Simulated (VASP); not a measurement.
A VASP calculation is set up with these files.

File POSCAR:
```
InSb
1
    0.0000000000     3.3048000000     3.3048000000
    3.3048000000     0.0000000000     3.3048000000
    3.3048000000     3.3048000000     0.0000000000
In Sb
1 2
Direct
  0.0000000000   0.0000000000   0.0000000000
  0.2500000000   0.2500000000   0.2500000000
  0.2500000000   0.2500000000   0.2500000000
```

File KPOINTS:
```
Automatic mesh
0
Gamma
5 5 5
0 0 0
```

INCAR:
```
SYSTEM = InSb
PREC = Accurate
ENCUT = 400
EDIFF = 1E-6
NELM = 40
ALGO = Normal
LREAL = .FALSE.
LASPH = .TRUE.
ISMEAR = 0
SIGMA = 0.05
GGA = PE
LMAXMIX = 4
LWAVE = .FALSE.
LCHARG = .FALSE.
ISIF = 2
```

POTCAR, in this order: In_d Sb (PBE.64 set). Program: vasp_std.

What VASP printed:

### standard output
```
 POSCAR found type information on POSCAR InSb
 POSCAR found :  2 types and       3 ions
 Reading from existing POTCAR
 Reading from existing POTCAR
 LDA part: xc-table for (Slater+PW92), standard interpolation

 -----------------------------------------------------------------------------
|                                                                             |
|           W    W    AA    RRRRR   N    N  II  N    N   GGGG   !!!           |
|           W    W   A  A   R    R  NN   N  II  NN   N  G    G  !!!           |
|           W    W  A    A  R    R  N N  N  II  N N  N  G       !!!           |
|           W WW W  AAAAAA  RRRRR   N  N N  II  N  N N  G  GGG   !            |
|           WW  WW  A    A  R   R   N   NN  II  N   NN  G    G                |
|           W    W  A    A  R    R  N    N  II  N    N   GGGG   !!!           |
|                                                                             |
|     The distance between some ions is very small. Please check the          |
|     nearest-neighbor list in the OUTCAR file.                               |
|     I HOPE YOU KNOW WHAT YOU ARE DOING!                                     |
|                                                                             |
 -----------------------------------------------------------------------------

 POSCAR, INCAR and KPOINTS ok, starting setup
 WAVECAR not read
 entering main loop
       N       E                     dE             d eps       ncg     rms          rms(c)

 -----------------------------------------------------------------------------
|                                                                             |
|     EEEEEEE  RRRRRR   RRRRRR   OOOOOOO  RRRRRR      ###     ###     ###     |
|     E        R     R  R     R  O     O  R     R     ###     ###     ###     |
|     E        R     R  R     R  O     O  R     R     ###     ###     ###     |
|     EEEEE    RRRRRR   RRRRRR   O     O  RRRRRR       #       #       #      |
|     E        R   R    R   R    O     O  R   R                               |
|     E        R    R   R    R   O     O  R    R      ###     ###     ###     |
|     EEEEEEE  R     R  R     R  OOOOOOO  R     R     ###     ###     ###     |
|                                                                             |
|     EDDAV: Call to ZHEGV failed. Returncode = 12 2 16                       |
|                                                                             |
|       ---->  I REFUSE TO CONTINUE WITH THIS SICK JOB ... BYE!!! <----       |
|                                                                             |
 -----------------------------------------------------------------------------
```

Q: From input and log, find the fault in this run and mend it.

A: The cause: one atom is typed twice, on or next to the same site. VASP stops with an error: EDDAV: Call to ZHEGV failed. Returncode = 12 2 16 ----> I REFUSE TO CONTINUE WITH THIS SICK JOB ... BYE!!! <---- To mend it, correct POSCAR.
**POSCAR**
```
InSb
1
    0.0000000000     3.3048000000     3.3048000000
    3.3048000000     0.0000000000     3.3048000000
    3.3048000000     3.3048000000     0.0000000000
In Sb
1 1
Direct
  0.0000000000   0.0000000000   0.0000000000
  0.2500000000   0.2500000000   0.2500000000
```
The mended run (PBE GGA, plane waves, VASP's PBE PAW potentials (set 64)) converges, and its OSZICAR ends with
```
   1 F= -.69010976E+01 E0= -.69007890E+01  d E =-.617049E-03
```

The electron count is odd and the run is not spin-polarised, which forces a metal.
